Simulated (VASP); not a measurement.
# CsCuBr2 (alpha-NaFeO2 type (invented)) (C2/m) in VASP: relaxation of the atoms with PBE

Aim: the relaxation of the atoms of CsCuBr2 (alpha-NaFeO2 type (invented)) with PBE.

Everything below comes from runs of VASP 6.6.1. Logs are shortened: lines on timing, memory, paths and dates and some standing lists are left out, and cuts for length are marked.

### Step 1. The cell of the first run

It takes space group C2/m (No. 12, monoclinic). The conventional cell has a = 7.473 Å, b = 4.293 Å, c = 8.070 Å, α = 90.00°, β = 107.98°, γ = 90.00°. Within 4.6 Å of Cs (site symmetry 2/m) lie 6 Br at 3.53 to 3.54 Å and 6 Cs at 4.29 to 4.31 Å and 6 Cu at 4.57 to 4.58 Å. Within 3.7 Å of Cu (site symmetry 2/m) lie 6 Br at 2.82 Å. Br (site symmetry m) has 3 Cu at 2.82 Å and 3 Cs at 3.53 to 3.54 Å and 3 Br at 3.64 Å within 3.7 Å.

### Step 2. Relaxation of the atoms, PBE (strain xx of -0.005)

INCAR reads:

```
SYSTEM = CsCuBr2
  ALGO = Normal
  EDIFF = 1E-7
  EDIFFG = -0.002
  ENCUT = 520
  GGA = PE
  IBRION = 2
  ISIF = 2
  ISMEAR = 0
  KPAR = 4
  LASPH = .True.
  LCHARG = .False.
  LREAL = .False.
  LWAVE = .False.
  NELM = 80
  NSW = 50
  PREC = Accurate
  SIGMA = 0.01
```

KPOINTS reads:

```
k-points
0
Gamma
  6 6 6
  0 0 0
```

POSCAR reads:

```
CsCuBr2
1.0
    2.1464746497      1.2454953671      7.6757010010
   -2.1464746497      1.2454953671      7.6757010010
    0.0000000000     -2.4909902113      7.6757010859
Cs Cu Br
1 1 2
Direct
    1.0000000000      0.0000000000      0.0000000000
    0.5000000000      0.5000000000      0.5000000000
    0.2243872453      0.2243872453      0.2243872453
    0.7756127547      0.7756127547      0.7756127547
```

Potentials or basis: VASP PAW PBE potentials, release 64 (Cs_sv, Cu, Br).

Started as:

```
$ cat potpaw_PBE.64/Cs_sv/POTCAR potpaw_PBE.64/Cu/POTCAR potpaw_PBE.64/Br/POTCAR > POTCAR
$ mpirun -np 4 vasp_std > vasp.out
```

OUTCAR:

```text
SYSTEM = CsCuBr2
   EDIFF = 1E-7
   EDIFFG = -0.002
   ENCUT = 520
   GGA = PE
   IBRION = 2
   ISIF = 2
   ISMEAR = 0
   LASPH = .True.
   LREAL = .False.
   NELM = 80
   NSW = 50
   PREC = Accurate

 ion  position               nearest neighbor table
   1  0.000  0.000  0.000-
   2  0.500  0.500  0.500-
   3  0.224  0.224  0.224-
   4  0.776  0.776  0.776-

  LATTYP: Found a base centered monoclinic cell.
 ALAT       =     7.4729711568
 B/A-ratio  =     0.5744635178
 C/A-ratio  =     1.0798629055
 COS(beta)  =    -0.3086811591

  Lattice vectors:

 A1 = (   2.1464746497,   3.7364855784,  -0.0000000849)
 A2 = (  -2.1464746497,   3.7364855784,  -0.0000000849)
 A3 = (   0.0000000000,  -2.4909902113,   7.6757010859)

Analysis of symmetry for initial positions (statically):
=====================================================================
 Subroutine PRICEL returns:
 Original cell was already a primitive cell.

 Routine SETGRP: Setting up the symmetry group for a
 base centered monoclinic supercell.

 Subroutine GETGRP returns: Found  4 space group operations
 (whereof  4 operations were pure point group operations)
 out of a pool of  4 trial point group operations.

The static configuration has the point symmetry C_2h.

Analysis of symmetry for dynamics (positions and initial velocities):
=====================================================================
 Subroutine PRICEL returns:
 Original cell was already a primitive cell.

 Routine SETGRP: Setting up the symmetry group for a
 base centered monoclinic supercell.

 Subroutine GETGRP returns: Found  4 space group operations
 (whereof  4 operations were pure point group operations)
 out of a pool of  4 trial point group operations.

The dynamic configuration has the point symmetry C_2h.

 Subroutine INISYM returns: Found  4 space group operations
 (whereof  4 operations are pure point group operations),
 and found     1 'primitive' translations

----------------------------------------------------------------------------------------

                                     Primitive cell

  volume of cell :     123.1224

  direct lattice vectors                    reciprocal lattice vectors
     2.146474650  1.245495367  7.675701001     0.232940091  0.133815585  0.043427084
    -2.146474650  1.245495367  7.675701001    -0.232940091  0.133815585  0.043427084
[... 95 lines left out ...]
   ISIF   =      2    stress and relaxation
   ISYM   =      2    0-nonsym 1-usesym 2-fastsym
   POTIM  = 0.5000    time-step for ionic-motion
   TEBEG  =    0.0;   TEEND  =   0.0 temperature during run
   PSTRESS=    0.0 pullay stress
   NELECT =      34.0000    total number of electrons
   NUPDOWN=      -1.0000    fix difference up-down
   EMIN   =  10.00;   EMAX   =-10.00  energy-range for DOS
   EFERMI =   0.00;   METHOD = LEGACY
   ISMEAR =     0;   SIGMA  =   0.01  broadening in eV -4-tet -1-fermi 0-gaus
   EFERMI_NEDOS =   21; number of points for ismear=-14 and -15
   IALGO  =     38    algorithm
   IMIX   =      4    mixing-type and parameters
     AMIX     =   0.40;   BMIX     =  1.00
     AMIX_MAG =   1.60;   BMIX_MAG =  1.00
  volume/ion in A,a.u.               =      30.78       207.72
  Fermi-wavevector in a.u.,A,eV,Ry     =   1.066077  2.014594 15.463309  1.136521
  Thomas-Fermi vector in A             =   2.201650
   LORBIT       =      0    0 simple, 1 ext, 2 COOP (PROOUT), +10 PAW based schemes
   GGA     = PE    functional components
   LHFCALC =     F    Hartree Fock is set to
   AEXX    =    0.0000 exact exchange contribution
   IVDW    =     0    specifies the selected vdW correction
   LEPSILON=     F    determine dielectric tensor
   LRPA    =     F    only Hartree local field effects (RPA)
 conjugate gradient relaxation of ions
 non-spin polarized calculation
 Gauss-broadening in eV      SIGMA  =   0.01
  energy-cutoff  :      520.00
  volume of cell :      123.12
 maximum number of plane-waves:      3328
   NGX = 29   NGY = 29   NGZ = 31

--------------------------------------- Ionic step        1  -------------------------------------------

 number of electron      33.9999992 magnetization

 Free energy of the ion-electron system (eV)
  ---------------------------------------------------
  ext. energy  EPLUGINS =         0.00000000
  ---------------------------------------------------
  free energy    TOTEN  =       -11.08062940 eV

  energy without entropy =      -11.08062940  energy(sigma->0) =      -11.08062940

------------------------ aborting loop because EDIFF is reached ----------------------------------------

  FORCE on cell =-STRESS in cart. coord.  units (eV):
  Direction    XX          YY          ZZ          XY          YZ          ZX
  --------------------------------------------------------------------------------------
  -------------------------------------------------------------------------------------
  Total        0.1532648      0.1218235      0.1148062      0.0000000     -0.0126406      0.0000000
  in kB        1.9944163      1.5852748      1.4939598      0.0000000     -0.1644903      0.0000000
  external PRESSURE =       1.6912170 kB  Pullay stress =       0.0000000 kB
[... 215 lines left out ...]
--------------------------------------- Ionic step        7  -------------------------------------------

 number of electron      33.9999992 magnetization

 Free energy of the ion-electron system (eV)
  ---------------------------------------------------
  ext. energy  EPLUGINS =         0.00000000
  ---------------------------------------------------
  free energy    TOTEN  =       -11.08098023 eV

  energy without entropy =      -11.08098023  energy(sigma->0) =      -11.08098023

 E-fermi :   2.4260     XC(G=0):  -8.5753

 val. band max:        2.3797171953   @ k =   0.5000   0.5000   0.5000
 cond. band min:       3.4550042214   @ k =   0.0000   0.0000   0.0000
 fundamental gap:      1.0752870261
 Fermi energy:         2.4259501235

 k-point     1 :       0.0000    0.0000    0.0000
  band No.  band energies     occupation
      1     -19.7546      2.00000
      2     -12.7394      2.00000
      3     -12.3340      2.00000
      4      -6.4327      2.00000
      5      -6.2549      2.00000
      6      -6.2497      2.00000
[... 565 lines left out ...]
     20       6.3019      0.00000
     21       7.7486      0.00000

 [... further k-points ...]

------------------------ aborting loop because EDIFF is reached ----------------------------------------

  FORCE on cell =-STRESS in cart. coord.  units (eV):
  Direction    XX          YY          ZZ          XY          YZ          ZX
  --------------------------------------------------------------------------------------
  -------------------------------------------------------------------------------------
  Total        0.0146352      0.2706273      0.1187124      0.0000000     -0.0748257      0.0000000
  in kB        0.1904460      3.5216404      1.5447901      0.0000000     -0.9736984      0.0000000
  external PRESSURE =       1.7522922 kB  Pullay stress =       0.0000000 kB
[... 19 lines left out ...]
  FREE ENERGIE OF THE ION-ELECTRON SYSTEM (eV)
  ---------------------------------------------------
  free  energy   TOTEN  =       -11.0809802297 eV

  energy  without entropy=      -11.0809802297  energy(sigma->0) =      -11.08098023

 reached required accuracy - stopping structural energy minimisation
```

Run time: 4.4 min. Hardware: 4 MPI ranks of AMD EPYC 9R45 (Zen 5), shared host; peak memory 0.66 GiB.

Results:

| Item | Value |
| --- | --- |
| Free energy | -11.0810 eV |
| Energy gained by relaxing | 0.1 meV/atom |
| Ionic steps | 7 |
| Pressure after relaxing | 0.2 GPa |
| Band gap on the k mesh | 1.08 eV (least direct gap 1.13 eV) |

The path:
```
step  energy change (eV)  largest force (eV/Å)  pressure (GPa)
   1              0.0000                0.0169            0.17
   2              0.0000                0.0162            0.17
   3             -0.0001                0.0145            0.17
   4             -0.0002                0.0115            0.17
   5             -0.0003                0.0156            0.17
   6             -0.0003                0.0062            0.17
   7             -0.0004                0.0017            0.18
```

Final structure:
```
CELL_PARAMETERS angstrom
2.14647 1.24550 7.67570
-2.14647 1.24550 7.67570
0.00000 -2.49099 7.67570
ATOMIC_POSITIONS crystal
Cs 0.00000 0.00000 0.00000
Cu 0.50000 0.50000 0.50000
Br 0.22142 0.22142 0.23021
Br 0.77858 0.77858 0.76979
```

Caveat: the cell differs from its parent crystal (strain xx of -0.005); spin-orbit coupling is left out, which moves the levels of the heavy elements. A k mesh can miss the band edges.
